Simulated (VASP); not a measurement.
OSZICAR of a VASP run on SnGe62:

### OSZICAR
```
...
RMM:   3    -0.267137017608E+03   -0.44626E-03   -0.42393E-03   670   0.112E-01    0.412E-02
RMM:   4    -0.267137042645E+03   -0.25037E-04   -0.54407E-04   653   0.413E-02    0.173E-02
RMM:   5    -0.267137053425E+03   -0.10780E-04   -0.12150E-04   612   0.187E-02    0.856E-03
RMM:   6    -0.267137054145E+03   -0.71976E-06   -0.21853E-05   429   0.811E-03
   6 F= -.26713705E+03 E0= -.26712672E+03  d E =-.197187E-01  mag=     2.0000
       N       E                     dE             d eps       ncg     rms          rms(c)
DAV:   1    -0.267144371070E+03   -0.73176E-02   -0.12522E+00   656   0.194E+00    0.323E-01
RMM:   2    -0.267150769234E+03   -0.63982E-02   -0.76063E-02   640   0.473E-01    0.116E-01
RMM:   3    -0.267152041777E+03   -0.12725E-02   -0.11969E-02   672   0.187E-01    0.693E-02
RMM:   4    -0.267152118458E+03   -0.76681E-04   -0.15240E-03   655   0.692E-02    0.289E-02
RMM:   5    -0.267152150999E+03   -0.32541E-04   -0.33845E-04   692   0.310E-02    0.144E-02
RMM:   6    -0.267152153473E+03   -0.24745E-05   -0.63013E-05   489   0.134E-02
   7 F= -.26715215E+03 E0= -.26714229E+03  d E =-.348181E-01  mag=     2.0000
       N       E                     dE             d eps       ncg     rms          rms(c)
DAV:   1    -0.267169123132E+03   -0.16972E-01   -0.62065E-01   704   0.134E+00    0.203E-01
RMM:   2    -0.267171910989E+03   -0.27879E-02   -0.33415E-02   640   0.306E-01    0.740E-02
RMM:   3    -0.267172513929E+03   -0.60294E-03   -0.56076E-03   682   0.124E-01    0.455E-02
RMM:   4    -0.267172564116E+03   -0.50187E-04   -0.68401E-04   656   0.453E-02    0.207E-02
RMM:   5    -0.267172576582E+03   -0.12466E-04   -0.14328E-04   634   0.202E-02    0.101E-02
RMM:   6    -0.267172578036E+03   -0.14540E-05   -0.23551E-05   432   0.819E-03
   8 F= -.26717258E+03 E0= -.26716252E+03  d E =-.204246E-01  mag=     2.0000
       N       E                     dE             d eps       ncg     rms          rms(c)
DAV:   1    -0.267175880109E+03   -0.33035E-02   -0.20131E+00   640   0.242E+00    0.368E-01
RMM:   2    -0.267185075860E+03   -0.91958E-02   -0.10973E-01   640   0.553E-01    0.133E-01
RMM:   3    -0.267187063987E+03   -0.19881E-02   -0.18341E-02   680   0.224E-01    0.826E-02
RMM:   4    -0.267187239269E+03   -0.17528E-03   -0.22796E-03   663   0.820E-02    0.376E-02
RMM:   5    -0.267187284275E+03   -0.45006E-04   -0.47478E-04   695   0.363E-02    0.184E-02
RMM:   6    -0.267187290073E+03   -0.57981E-05   -0.76149E-05   509   0.144E-02
   9 F= -.26718729E+03 E0= -.26717697E+03  d E =-.351366E-01  mag=     2.0000
       N       E                     dE             d eps       ncg     rms          rms(c)
DAV:   1    -0.267198861511E+03   -0.11577E-01   -0.73921E-01   704   0.143E+00    0.206E-01
RMM:   2    -0.267201937152E+03   -0.30756E-02   -0.36865E-02   640   0.313E-01    0.797E-02
RMM:   3    -0.267202628453E+03   -0.69130E-03   -0.62554E-03   681   0.128E-01    0.495E-02
RMM:   4    -0.267202685547E+03   -0.57094E-04   -0.76182E-04   652   0.473E-02    0.222E-02
RMM:   5    -0.267202699478E+03   -0.13931E-04   -0.16172E-04   620   0.208E-02    0.115E-02
RMM:   6    -0.267202700654E+03   -0.11751E-05   -0.25906E-05   433   0.846E-03
  10 F= -.26720270E+03 E0= -.26719292E+03  d E =-.154106E-01  mag=     2.0000
       N       E                     dE             d eps       ncg     rms          rms(c)
DAV:   1    -0.267207195985E+03   -0.44965E-02   -0.11696E+00   672   0.180E+00    0.262E-01
RMM:   2    -0.267212097437E+03   -0.49015E-02   -0.58890E-02   640   0.395E-01    0.101E-01
RMM:   3    -0.267213192791E+03   -0.10954E-02   -0.99429E-03   680   0.161E-01    0.621E-02
RMM:   4    -0.267213285270E+03   -0.92479E-04   -0.12252E-03   657   0.597E-02    0.275E-02
RMM:   5    -0.267213307832E+03   -0.22562E-04   -0.25283E-04   672   0.262E-02    0.147E-02
RMM:   6    -0.267213309922E+03   -0.20906E-05   -0.40562E-05   459   0.106E-02
  11 F= -.26721331E+03 E0= -.26720426E+03  d E =-.260198E-01  mag=     2.0000
       N       E                     dE             d eps       ncg     rms          rms(c)
DAV:   1    -0.267182144567E+03    0.31163E-01   -0.46634E+00   640   0.360E+00    0.536E-01
RMM:   2    -0.267202253683E+03   -0.20109E-01   -0.24150E-01   640   0.797E-01    0.204E-01
RMM:   3    -0.267206681560E+03   -0.44279E-02   -0.40161E-02   678   0.324E-01    0.125E-01
RMM:   4    -0.267207101186E+03   -0.41963E-03   -0.52906E-03   660   0.123E-01    0.557E-02
RMM:   5    -0.267207206645E+03   -0.10546E-03   -0.10928E-03   696   0.537E-02    0.314E-02
RMM:   6    -0.267207219629E+03   -0.12985E-04   -0.18618E-04   615   0.219E-02    0.153E-02
RMM:   7    -0.267207221669E+03   -0.20398E-05   -0.35753E-05   448   0.104E-02
  12 F= -.26720722E+03 E0= -.26719975E+03  d E =-.199316E-01  mag=     2.0000
       N       E                     dE             d eps       ncg     rms          rms(c)
DAV:   1    -0.267204038485E+03    0.31811E-02   -0.22022E+00   640   0.248E+00    0.364E-01
RMM:   2    -0.267213276658E+03   -0.92382E-02   -0.11087E-01   640   0.539E-01    0.141E-01
RMM:   3    -0.267215297377E+03   -0.20207E-02   -0.18661E-02   681   0.220E-01    0.808E-02
RMM:   4    -0.267215490335E+03   -0.19296E-03   -0.22969E-03   655   0.820E-02    0.366E-02
RMM:   5    -0.267215545150E+03   -0.54816E-04   -0.50868E-04   691   0.365E-02    0.199E-02
RMM:   6    -0.267215552801E+03   -0.76510E-05   -0.72544E-05   493   0.142E-02
  13 F= -.26721555E+03 E0= -.26720698E+03  d E =-.282627E-01  mag=     2.0000
       N       E                     dE             d eps       ncg     rms          rms(c)
DAV:   1    -0.267220903132E+03   -0.53580E-02   -0.67847E-01   672   0.144E+00    0.234E-01
RMM:   2    -0.267224275834E+03   -0.33727E-02   -0.39267E-02   640   0.340E-01    0.855E-02
RMM:   3    -0.267224922362E+03   -0.64653E-03   -0.62163E-03   684   0.135E-01    0.491E-02
RMM:   4    -0.267224968284E+03   -0.45923E-04   -0.81591E-04   648   0.508E-02    0.204E-02
RMM:   5    -0.267224985584E+03   -0.17300E-04   -0.19158E-04   657   0.226E-02    0.129E-02
RMM:   6    -0.267224985754E+03   -0.17000E-06   -0.24321E-05   427   0.883E-03
  14 F= -.26722499E+03 E0= -.26721674E+03  d E =-.943295E-02  mag=     2.0000
       N       E                     dE             d eps       ncg     rms          rms(c)
DAV:   1    -0.267225254878E+03   -0.26929E-03   -0.74489E-02   704   0.476E-01    0.777E-02
RMM:   2    -0.267225627166E+03   -0.37229E-03   -0.43379E-03   640   0.113E-01    0.287E-02
RMM:   3    -0.267225698687E+03   -0.71521E-04   -0.69643E-04   687   0.451E-02    0.168E-02
RMM:   4    -0.267225703152E+03   -0.44654E-05   -0.90713E-05   544   0.169E-02
  15 F= -.26722570E+03 E0= -.26721756E+03  d E =-.101504E-01  mag=     2.0000
       N       E                     dE             d eps       ncg     rms          rms(c)
DAV:   1    -0.267227746178E+03   -0.20475E-02   -0.11727E-01   672   0.604E-01    0.104E-01
RMM:   2    -0.267228335783E+03   -0.58960E-03   -0.68675E-03   640   0.144E-01    0.383E-02
RMM:   3    -0.267228455097E+03   -0.11931E-03   -0.11437E-03   680   0.575E-02    0.219E-02
RMM:   4    -0.267228462596E+03   -0.74987E-05   -0.14725E-04   631   0.215E-02    0.968E-03
RMM:   5    -0.267228465141E+03   -0.25453E-05   -0.30918E-05   450   0.961E-03
  16 F= -.26722847E+03 E0= -.26722046E+03  d E =-.276199E-02  mag=     2.0000
       N       E                     dE             d eps       ncg     rms          rms(c)
DAV:   1    -0.267228741868E+03   -0.27927E-03   -0.70269E-02   688   0.467E-01    0.795E-02
RMM:   2    -0.267229099476E+03   -0.35761E-03   -0.41457E-03   640   0.112E-01    0.296E-02
RMM:   3    -0.267229171907E+03   -0.72431E-04   -0.69113E-04   681   0.447E-02    0.173E-02
RMM:   4    -0.267229176214E+03   -0.43065E-05   -0.89532E-05   569   0.168E-02
  17 F= -.26722918E+03 E0= -.26722128E+03  d E =-.347306E-02  mag=     2.0000
       N       E                     dE             d eps       ncg     rms          rms(c)
DAV:   1    -0.267230800173E+03   -0.16283E-02   -0.12493E-01   656   0.614E-01    0.970E-02
RMM:   2    -0.267231335545E+03   -0.53537E-03   -0.63171E-03   640   0.137E-01    0.373E-02
RMM:   3    -0.267231454278E+03   -0.11873E-03   -0.11092E-03   683   0.557E-02    0.224E-02
RMM:   4    -0.267231462445E+03   -0.81673E-05   -0.14476E-04   635   0.212E-02    0.910E-03
RMM:   5    -0.267231465261E+03   -0.28160E-05   -0.29646E-05   445   0.931E-03
  18 F= -.26723147E+03 E0= -.26722370E+03  d E =-.228905E-02  mag=     2.0000
       N       E                     dE             d eps       ncg     rms          rms(c)
DAV:   1    -0.267231540075E+03   -0.77630E-04   -0.11264E-01   680   0.583E-01    0.915E-02
RMM:   2    -0.267232025632E+03   -0.48556E-03   -0.57168E-03   640   0.130E-01    0.353E-02
RMM:   3    -0.267232132944E+03   -0.10731E-03   -0.10002E-03   684   0.530E-02    0.214E-02
RMM:   4    -0.267232140160E+03   -0.72163E-05   -0.13098E-04   625   0.202E-02    0.786E-03
RMM:   5    -0.267232142708E+03   -0.25476E-05   -0.26112E-05   439   0.882E-03
  19 F= -.26723214E+03 E0= -.26722450E+03  d E =-.296649E-02  mag=     2.0000
       N       E                     dE             d eps       ncg     rms          rms(c)
DAV:   1    -0.267233253923E+03   -0.11138E-02   -0.12911E-01   656   0.625E-01    0.863E-02
RMM:   2    -0.267233736750E+03   -0.48283E-03   -0.56441E-03   640   0.129E-01    0.344E-02
RMM:   3    -0.267233851902E+03   -0.11515E-03   -0.10612E-03   693   0.533E-02    0.219E-02
RMM:   4    -0.267233859002E+03   -0.70997E-05   -0.12688E-04   616   0.199E-02    0.852E-03
RMM:   5    -0.267233861818E+03   -0.28163E-05   -0.26256E-05   438   0.899E-03
  20 F= -.26723386E+03 E0= -.26722631E+03  d E =-.171911E-02  mag=     2.0000
```

Task: Which electronic solver shows in the log?

Result: It is blocked Davidson (DAV) and then RMM-DIIS (RMM): each ionic step shown in full opens with one Davidson step and goes on with RMM-DIIS. The INCAR had ALGO = Fast.

Task: How was spin treated?

Result: Collinear spin (ISPIN = 2): the summary line carries one mag value, 2.00 μB in the cell.

Task: Can the final energy be trusted as converged?

Result: The calculation finished and met its thresholds. It stopped with EDIFF = 1E-5, NELM = 100, NSW = 70 and EDIFFG = -0.03 after 20 ionic steps (PBE GGA, plane waves, VASP's PBE PAW potentials (set 64)). The cell is charged, with a uniform compensating background. The supercell is sampled at Γ alone, which is coarse: total energies, pressure and levels can be off, energies of defects by several tenths of an eV.

The cell is a supercell with a defect, built from Ge (diamond): Sn_Ge-vac_Ge, charge -2. The total moment is imposed (NUPDOWN), so this need not be the lowest spin state.
